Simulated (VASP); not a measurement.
Method: revPBE GGA, VASP's PBE PAW potentials (set 64) (plane waves; VASP).

VASP ran on this input.

INCAR:
```
ALGO = Normal
EDIFF = 1E-6
ENCUT = 400
GGA = RE
ISIF = 2
ISMEAR = 1
LASPH = T
LCHARG = F
LMAXMIX = 4
LREAL = Auto
LWAVE = F
NELM = 100
PREC = Accurate
SIGMA = 0.136
SYSTEM = Zn3N2
```

### KPOINTS
```
K-points
0
G
 1 1 1
```

**POSCAR**
```
Zn3N2
1.0
 -4.7431370000   4.7431370000   4.7431370000
  4.7431370000  -4.7431370000   4.7431370000
  4.7431370000   4.7431370000  -4.7431370000
N Zn
16 24
direct
  0.5000000000   0.5000000000   0.5000000000
  0.5000000000   0.0000000000   0.0000000000
  0.0000000000   0.0000000000   0.5000000000
  0.0000000000   0.5000000000   0.0000000000
  0.2500000000   0.7165000000   0.4665000000
  0.7500000000   0.7835000000   0.0335000000
  0.4665000000   0.2500000000   0.7165000000
  0.0335000000   0.7500000000   0.7835000000
  0.7165000000   0.4665000000   0.2500000000
  0.7835000000   0.0335000000   0.7500000000
  0.7500000000   0.2835000000   0.5335000000
  0.2500000000   0.2165000000   0.9665000000
  0.5335000000   0.7500000000   0.2835000000
  0.9665000000   0.2500000000   0.2165000000
  0.2835000000   0.5335000000   0.7500000000
  0.2165000000   0.9665000000   0.2500000000
  0.5361000000   0.7737000000   0.5434000000
  0.7303000000   0.9927000000   0.9566000000
  0.7697000000   0.7263000000   0.2624000000
  0.9639000000   0.5073000000   0.2376000000
  0.5434000000   0.5361000000   0.7737000000
  0.9566000000   0.7303000000   0.9927000000
  0.2624000000   0.7697000000   0.7263000000
  0.2376000000   0.9639000000   0.5073000000
  0.7737000000   0.5434000000   0.5361000000
  0.9927000000   0.9566000000   0.7303000000
  0.7263000000   0.2624000000   0.7697000000
  0.5073000000   0.2376000000   0.9639000000
  0.4639000000   0.2263000000   0.4566000000
  0.2697000000   0.0073000000   0.0434000000
  0.2303000000   0.2737000000   0.7376000000
  0.0361000000   0.4927000000   0.7624000000
  0.4566000000   0.4639000000   0.2263000000
  0.0434000000   0.2697000000   0.0073000000
  0.7376000000   0.2303000000   0.2737000000
  0.7624000000   0.0361000000   0.4927000000
  0.2263000000   0.4566000000   0.4639000000
  0.0073000000   0.0434000000   0.2697000000
  0.2737000000   0.7376000000   0.2303000000
  0.4927000000   0.7624000000   0.0361000000
```

POTCAR, in this order: N Zn (PBE.64 set). Program: vasp_std.

What will the output report for the largest plane-wave count, number of space-group operations, FFT grid (NGX, NGY, NGZ)?

```json
{
 "largest_plane_wave_count": "7803",
 "number_of_space_group_operations": "24",
 "FFT grid (NGX, NGY, NGZ)": "54 × 54 × 54"
}
```

The structure was generated: Zn3N2 was put into an ordered model structure, a phase also known from measurement. The cell was not relaxed at this level. The k-mesh is coarse (spacing up to 0.94 per Å, 2π included), so the numbers may not be converged in it. The run is one of a series of settings (KPOINTS 1×1×1 Γ-centred mesh against the base run), some of them coarse on purpose.
